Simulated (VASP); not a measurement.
# K3Ba (Fm-3m) in VASP: notebook, part 2 of 2

VASP 6.6.1. Earlier steps stand in the parts before.

**3. Single point, PBEsol**

This run uses another cell than the first one, of 68.46 Å³/atom.

File INCAR:

```
SYSTEM = K3Ba
  ALGO = Normal
  EDIFF = 1E-6
  ENCUT = 500
  GGA = PS
  GGA_COMPAT = .False.
  ISIF = 2
  ISMEAR = -1
  LASPH = .True.
  LCHARG = .False.
  LREAL = .False.
  LWAVE = .False.
  NBANDS = 26
  NELM = 120
  PREC = Accurate
  SIGMA = 0.05
```

File KPOINTS:

```
k-points
0
Gamma
  3 3 3
  0 0 0
```

File POSCAR:

```
K3Ba
1.0
    0.0000000000      5.1541189431      5.1541189431
    5.1541189431      0.0000000000      5.1541189431
    5.1541189431      5.1541189431      0.0000000000
Ba K
1 3
Direct
    0.0000000000      0.0000000000      0.0000000000
    0.5000000000      0.5000000000      0.5000000000
    0.2500000000      0.2500000000      0.2500000000
    0.7500000000      0.7500000000      0.7500000000
```

Potentials or basis: VASP PAW PBE potentials, release 64 (Ba_sv, K_sv).

Run with:

```
$ cat potpaw_PBE.64/Ba_sv/POTCAR potpaw_PBE.64/K_sv/POTCAR > POTCAR
$ mpirun -np 1 vasp_std > vasp.out
```

OUTCAR:

```text
SYSTEM = K3Ba
   EDIFF = 1E-6
   ENCUT = 500
   GGA = PS
   ISIF = 2
   ISMEAR = -1
   LASPH = .True.
   LREAL = .False.
   NELM = 120
   PREC = Accurate

 ion  position               nearest neighbor table
   1  0.000  0.000  0.000-
   2  0.500  0.500  0.500-
   3  0.250  0.250  0.250-
   4  0.750  0.750  0.750-

  LATTYP: Found a face centered cubic cell.
 ALAT       =    10.3082378862

  Lattice vectors:

 A1 = (   0.0000000000,   5.1541189431,   5.1541189431)
 A2 = (   5.1541189431,   0.0000000000,   5.1541189431)
 A3 = (   5.1541189431,   5.1541189431,   0.0000000000)

Analysis of symmetry for initial positions (statically):
=====================================================================
 Subroutine PRICEL returns:
 Original cell was already a primitive cell.

 Routine SETGRP: Setting up the symmetry group for a
 face centered cubic supercell.

 Subroutine GETGRP returns: Found 48 space group operations
 (whereof 48 operations were pure point group operations)
 out of a pool of 48 trial point group operations.

The static configuration has the point symmetry O_h .

Analysis of symmetry for dynamics (positions and initial velocities):
=====================================================================
 Subroutine PRICEL returns:
 Original cell was already a primitive cell.

 Routine SETGRP: Setting up the symmetry group for a
 face centered cubic supercell.

 Subroutine GETGRP returns: Found 48 space group operations
 (whereof 48 operations were pure point group operations)
 out of a pool of 48 trial point group operations.

The dynamic configuration has the point symmetry O_h .

 Subroutine INISYM returns: Found 48 space group operations
 (whereof 48 operations are pure point group operations),
[... 93 lines left out ...]
   EFERMI =   0.00;   METHOD = LEGACY
   ISMEAR =    -1;   SIGMA  =   0.05  broadening in eV -4-tet -1-fermi 0-gaus
   EFERMI_NEDOS =   21; number of points for ismear=-14 and -15
   IALGO  =     38    algorithm
   IMIX   =      4    mixing-type and parameters
     AMIX     =   0.40;   BMIX     =  1.00
     AMIX_MAG =   1.60;   BMIX_MAG =  1.00
  volume/ion in A,a.u.               =      68.46       461.99
  Fermi-wavevector in a.u.,A,eV,Ry     =   0.840061  1.587486  9.601672  0.705703
  Thomas-Fermi vector in A             =   1.954382
   LORBIT       =      0    0 simple, 1 ext, 2 COOP (PROOUT), +10 PAW based schemes
   GGA     = PS    functional components
   LHFCALC =     F    Hartree Fock is set to
   AEXX    =    0.0000 exact exchange contribution
   IVDW    =     0    specifies the selected vdW correction
   LEPSILON=     F    determine dielectric tensor
   LRPA    =     F    only Hartree local field effects (RPA)
 non-spin polarized calculation
  energy-cutoff  :      500.00
  volume of cell :      273.84
 maximum number of plane-waves:      6975
 NGX is ok and might be reduce to    54
   NGX = 27   NGY = 27   NGZ = 27

 number of electron      37.0000001 magnetization

 Free energy of the ion-electron system (eV)
  ---------------------------------------------------
  ext. energy  EPLUGINS =         0.00000000
  ---------------------------------------------------
  free energy    TOTEN  =        -5.11386959 eV

  energy without entropy =       -5.08350156  energy(sigma->0) =       -5.09868558

 E-fermi :   0.2908     XC(G=0):  -6.2563

 val. band max:        0.2673869014   @ k =   0.3333   0.3333   0.0000
 cond. band min:       0.5035602514   @ k =  -0.3333   0.3333   0.0000
 fundamental gap:      0.2361733500
 Fermi energy:         0.2908247241

 k-point     1 :       0.0000    0.0000    0.0000
  band No.  band energies     occupation
      1     -31.3157      2.00000
      2     -31.2868      2.00000
      3     -31.2862      2.00000
      4     -29.6181      2.00000
      5     -14.8786      2.00000
      6     -14.8786      2.00000
[... 105 lines left out ...]
     25       1.7430      0.00000
     26       2.8405      0.00000

------------------------ aborting loop because EDIFF is reached ----------------------------------------

  FORCE on cell =-STRESS in cart. coord.  units (eV):
  Direction    XX          YY          ZZ          XY          YZ          ZX
  --------------------------------------------------------------------------------------
  -------------------------------------------------------------------------------------
  Total       -0.0799117     -0.0799117     -0.0799117      0.0000000      0.0000000     -0.0000000
  in kB       -0.4675495     -0.4675495     -0.4675495      0.0000000      0.0000000     -0.0000000
  external PRESSURE =      -0.4675495 kB  Pullay stress =       0.0000000 kB

 VOLUME and BASIS-vectors are now :
 -----------------------------------------------------------------------------
  energy-cutoff  :      500.00
  volume of cell :      273.84
      direct lattice vectors                 reciprocal lattice vectors
     0.000000000  5.154118943  5.154118943    -0.097009791  0.097009791  0.097009791
     5.154118943  0.000000000  5.154118943     0.097009791 -0.097009791  0.097009791
     5.154118943  5.154118943  0.000000000     0.097009791  0.097009791 -0.097009791

 POSITION                                       TOTAL-FORCE (eV/Angst)
 -----------------------------------------------------------------------------------
      0.00000      0.00000      0.00000        -0.000000     -0.000000     -0.000000
      5.15412      5.15412      5.15412        -0.000000     -0.000000     -0.000000
      2.57706      2.57706      2.57706         0.000000     -0.000000      0.000000
      7.73118      7.73118      7.73118         0.000000      0.000000      0.000000
 -----------------------------------------------------------------------------------
    total drift:                                0.000000      0.000000      0.000000

  FREE ENERGIE OF THE ION-ELECTRON SYSTEM (eV)
  ---------------------------------------------------
  free  energy   TOTEN  =        -5.1138695879 eV

  energy  without entropy=       -5.0835015648  energy(sigma->0) =       -5.09868558
```

stdout:

```text
POSCAR found type information on POSCAR BaK
 POSCAR found :  2 types and       4 ions
 scaLAPACK will be used
 -----------------------------------------------------------------------------
|                                                                             |
|                                                                             |
|     You enforced a specific xc type in the INCAR file but a different       |
|     I HOPE YOU KNOW WHAT YOU ARE DOING!                                     |
|                                                                             |
 -----------------------------------------------------------------------------

 LDA part: xc-table for (Slater+PW92), standard interpolation
 POSCAR, INCAR and KPOINTS ok, starting setup
 FFT: planning ... GRIDC
 FFT: planning ... GRID_SOFT
 FFT: planning ... GRID
 WAVECAR not read
 entering main loop
```

Wall time 49 s (1 thread of Intel Xeon 8481C, shared host); peak memory 0.36 GiB.

Results:

- Free energy: -5.1139 eV
- Pressure: 0.0 GPa
- Band gap on the k mesh: zero (an odd number of electrons rules out a gap without spin polarisation)

Caveat: the PAW data sets were made with another functional, which shifts forces and pressure a little; spin-orbit coupling is left out, which moves the levels of the heavy elements.

The gap in the log of VASP goes by the Fermi energy; the results here count the filled bands.